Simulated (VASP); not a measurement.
Computed with SCAN meta-GGA, VASP's PBE PAW potentials (set 64) (plane waves; VASP 6.6.1).

Input for VASP

File KPOINTS:
```
Regular mesh
0
Gamma
  12 12 7
```

### POSCAR
```
Er
1
    1.8033169632    -3.1234361652     0.0000000000
    1.8033169632     3.1234361652     0.0000000000
    0.0000000000     0.0000000000     5.5228939820
Er
2
Direct
  0.3333330000   0.6666670000   0.2500000000
  0.6666670000   0.3333330000   0.7500000000
```

INCAR:
```
! general
SYSTEM   =  Er
PREC     =  Accurate
ENCUT    =  520
LREAL    =  .FALSE.
LASPH    =  .TRUE.

! electronic loop
EDIFF    =  1E-7
NELM     =  100
ALGO     =  Normal
LMAXMIX  =  6
LMIXTAU  =  .TRUE.

! smearing
ISMEAR   =  1
SIGMA    =  0.1

! functional
METAGGA  =  SCAN

! ions
IBRION   =  2
NSW      =  30
ISIF     =  4
EDIFFG   =  -0.01

! output
LWAVE    =  .FALSE.
LCHARG   =  .FALSE.
```

POTCAR, in this order: Er_3 (PBE.64 set). Program: vasp_std.

Output

**OSZICAR**
```
       N       E                     dE             d eps       ncg     rms          rms(c)
DAV:   1    -0.431877887488E+02   -0.43188E+02   -0.88287E+03  3168   0.139E+03
DAV:   2    -0.100342258818E+03   -0.57154E+02   -0.55985E+02  3329   0.567E+02
DAV:   3    -0.102871014157E+03   -0.25288E+01   -0.24003E+01  3590   0.591E+01
DAV:   4    -0.102976011975E+03   -0.10500E+00   -0.10206E+00  3621   0.105E+01
DAV:   5    -0.102980482800E+03   -0.44708E-02   -0.44268E-02  3447   0.188E+00    0.279E+01
DAV:   6    -0.100957923854E+03    0.20226E+01   -0.95187E-01  3065   0.218E+01    0.150E+01
DAV:   7    -0.995639158475E+02    0.13940E+01   -0.48799E-01  3888   0.801E+00    0.724E-01
DAV:   8    -0.100691230441E+03   -0.11273E+01   -0.57294E-01  3710   0.767E+00    0.247E+00
DAV:   9    -0.100668829591E+03    0.22401E-01   -0.11901E-01  2843   0.516E+00    0.138E+00
DAV:  10    -0.100680303847E+03   -0.11474E-01   -0.10400E-02  2950   0.154E+00    0.658E-01
DAV:  11    -0.100676610338E+03    0.36935E-02   -0.37543E-02  2591   0.280E+00    0.625E-01
DAV:  12    -0.100678759366E+03   -0.21490E-02   -0.37616E-03  3161   0.990E-01    0.243E-01
DAV:  13    -0.100680403327E+03   -0.16440E-02   -0.50562E-03  2535   0.910E-01    0.168E-01
DAV:  14    -0.100679689395E+03    0.71393E-03   -0.16141E-03  2977   0.429E-01    0.687E-02
DAV:  15    -0.100679605597E+03    0.83798E-04   -0.82178E-04  2555   0.385E-01    0.376E-02
DAV:  16    -0.100679628908E+03   -0.23311E-04   -0.17977E-05  3022   0.620E-02    0.287E-02
DAV:  17    -0.100679625126E+03    0.37824E-05   -0.29362E-06  2584   0.251E-02    0.284E-02
DAV:  18    -0.100679628529E+03   -0.34038E-05   -0.12532E-04  2491   0.167E-01    0.914E-03
DAV:  19    -0.100679636152E+03   -0.76222E-05   -0.40614E-05  3071   0.825E-02    0.164E-02
DAV:  20    -0.100679630506E+03    0.56458E-05   -0.12169E-05  2958   0.483E-02    0.824E-03
DAV:  21    -0.100679645467E+03   -0.14961E-04   -0.73750E-06  2881   0.394E-02    0.551E-03
DAV:  22    -0.100679648580E+03   -0.31125E-05   -0.21095E-06  2656   0.192E-02    0.367E-03
DAV:  23    -0.100679643848E+03    0.47318E-05   -0.28887E-06  2977   0.230E-02    0.685E-04
DAV:  24    -0.100679643891E+03   -0.43272E-07   -0.42190E-07  2697   0.959E-03
   1 F= -.10067964E+03 E0= -.10067874E+03  d E =-.100680E+03
       N       E                     dE             d eps       ncg     rms          rms(c)
DAV:   1    -0.100680693544E+03   -0.10497E-02   -0.44570E-02  3014   0.264E+00    0.148E-01
DAV:   2    -0.100680140231E+03    0.55331E-03   -0.13748E-03  3312   0.521E-01    0.874E-02
DAV:   3    -0.100680083852E+03    0.56379E-04   -0.19457E-04  3354   0.222E-01    0.431E-02
DAV:   4    -0.100680086636E+03   -0.27842E-05   -0.20647E-04  3342   0.185E-01    0.253E-02
DAV:   5    -0.100680074179E+03    0.12457E-04   -0.14803E-04  2512   0.163E-01    0.164E-02
DAV:   6    -0.100680066190E+03    0.79891E-05   -0.14719E-05  2611   0.440E-02    0.713E-03
DAV:   7    -0.100680068082E+03   -0.18916E-05   -0.21807E-06  3360   0.201E-02    0.235E-03
DAV:   8    -0.100680065503E+03    0.25781E-05   -0.11134E-06  3124   0.152E-02    0.163E-03
DAV:   9    -0.100680065521E+03   -0.17202E-07   -0.20879E-07  2394   0.670E-03
   2 F= -.10068007E+03 E0= -.10067920E+03  d E =-.421630E-03
       N       E                     dE             d eps       ncg     rms          rms(c)
DAV:   1    -0.100680388903E+03   -0.32340E-03   -0.16437E-02  3009   0.160E+00    0.896E-02
DAV:   2    -0.100680180751E+03    0.20815E-03   -0.50589E-04  3312   0.317E-01    0.529E-02
DAV:   3    -0.100680162591E+03    0.18160E-04   -0.73237E-05  3343   0.137E-01    0.260E-02
DAV:   4    -0.100680168015E+03   -0.54249E-05   -0.72238E-05  3408   0.113E-01    0.148E-02
DAV:   5    -0.100680161777E+03    0.62383E-05   -0.58332E-05  2472   0.111E-01    0.938E-03
DAV:   6    -0.100680158270E+03    0.35067E-05   -0.60678E-06  2570   0.290E-02    0.447E-03
DAV:   7    -0.100680158781E+03   -0.51095E-06   -0.62293E-07  3233   0.110E-02    0.975E-04
DAV:   8    -0.100680157741E+03    0.10409E-05   -0.35161E-07  2919   0.812E-03    0.471E-04
DAV:   9    -0.100680157297E+03    0.44383E-06   -0.35901E-08  1273   0.332E-03    0.676E-04
DAV:  10    -0.100680157421E+03   -0.12458E-06   -0.13108E-08  1258   0.438E-03    0.171E-04
DAV:  11    -0.100680157157E+03    0.26383E-06   -0.18681E-08  1228   0.349E-03    0.124E-04
DAV:  12    -0.100680157168E+03   -0.10569E-07   -0.92158E-09  1213   0.449E-03
   3 F= -.10068016E+03 E0= -.10067933E+03  d E =-.513277E-03
```

### OUTCAR
```
------------------------ aborting loop because EDIFF is reached ----------------------------------------
  FORCE on cell =-STRESS in cart. coord.  units (eV):
  Direction    XX          YY          ZZ          XY          YZ          ZX
  --------------------------------------------------------------------------------------
  Total       -0.8312726     -0.8312724     -0.8174394      0.0000000      0.0000000     -0.0000000
  in kB      -21.4068442    -21.4068386    -21.0506133      0.0000000      0.0000000     -0.0000000
  external PRESSURE =     -21.2880987 kB  Pullay stress =       0.0000000 kB
  volume of cell :       62.22
      direct lattice vectors                 reciprocal lattice vectors
     1.798899005 -3.115784069 -0.000000000     0.277947788 -0.160473251  0.000000000
     1.798899005  3.115784069  0.000000000     0.277947788  0.160473251  0.000000000
     0.000000000  0.000000000  5.550054847     0.000000000 -0.000000000  0.180178400
 POSITION                                       TOTAL-FORCE (eV/Angst)
 -----------------------------------------------------------------------------------
      1.79890      1.03860      1.38751         0.000000      0.000000      0.000000
      1.79890     -1.03860      4.16254        -0.000000     -0.000000      0.000000
 -----------------------------------------------------------------------------------
    total drift:                                0.000000      0.000089     -0.000012
  FREE ENERGIE OF THE ION-ELECTRON SYSTEM (eV)
  ---------------------------------------------------
  free  energy   TOTEN  =      -100.6801571680 eV

  energy  without entropy=     -100.6776622115  energy(sigma->0) =     -100.67932552

 reached required accuracy - stopping structural energy minimisation
```
(Selected blocks of OUTCAR.)

### CONTCAR
```
Er
   1.00000000000000
     1.7988990053690155   -3.1157840688974807   -0.0000000000000000
     1.7988990053690155    3.1157840688974807    0.0000000000000000
     0.0000000000000000    0.0000000000000000    5.5500548472260194
  Er
     2
Direct
     0.3333330000000032    0.6666669999999968    0.2500000000000000
     0.6666669999999968    0.3333330000000032    0.7500000000000000
```

### OUTCAR
```
 val. band max:        2.7927611035   @ k =   0.3333   0.0833   0.4286

 cond. band min:       2.8054559034   @ k =   0.5000  -0.0000   0.4286


 Fermi energy:         2.7975286896

 k-point     1 :       0.0000    0.0000    0.0000
  band No.  band energies     occupation
      1     -22.6817      2.00000
      2     -22.1717      2.00000
      3     -22.1716      2.00000
      4     -22.0651      2.00000
      5     -22.0650      2.00000
      6     -22.0022      2.00000
      7      -3.0013      2.00000
      8       0.4848      2.00000
      9       3.8468     -0.00000
     10       4.8493      0.00000
     11       4.8494      0.00000
     12       5.3811      0.00000
     13       5.6179      0.00000

 k-point     2 :       0.0833    0.0000    0.0000
  band No.  band energies     occupation
      1     -22.6680      2.00000
      2     -22.1975      2.00000
      3     -22.1808      2.00000
      4     -22.0928      2.00000
      5     -22.0680      2.00000
      6     -22.0091      2.00000
      7      -2.8325      2.00000
      8       0.6489      2.00000
      9       3.6822     -0.00000
     10       4.4401     -0.00000
     11       5.0079      0.00000
     12       5.4050      0.00000
     13       5.6956      0.00000

 k-point     3 :       0.1667    0.0000    0.0000
  band No.  band energies     occupation
      1     -22.6289      2.00000
      2     -22.2686      2.00000
      3     -22.2052      2.00000
      4     -22.1666      2.00000
      5     -22.0770      2.00000
      6     -22.0300      2.00000
      7      -2.3467      2.00000
      8       1.0931      2.00000
      9       3.2663     -0.00000
     10       3.7874     -0.00000
     11       4.9395      0.00000
     12       5.4072      0.00000
     13       5.4978      0.00000

 k-point     4 :       0.2500   -0.0000    0.0000
  band No.  band energies     occupation
      1     -22.5696      2.00000
      2     -22.3664      2.00000
      3     -22.2630      2.00000
...
```

The 4f electrons are frozen in the core of the lanthanide potential, so the 4f levels and their magnetism are missing. Er is a metal: the band maximum and minimum printed above are only the mesh levels next to the Fermi energy, not the edges of a gap.

The crystal is elemental Er in the hcp structure, run without spin polarisation. This cell is one point of a volume scan, at 1.06 of the reference volume. Symmetry was kept, so distortions that lower it aren't found.
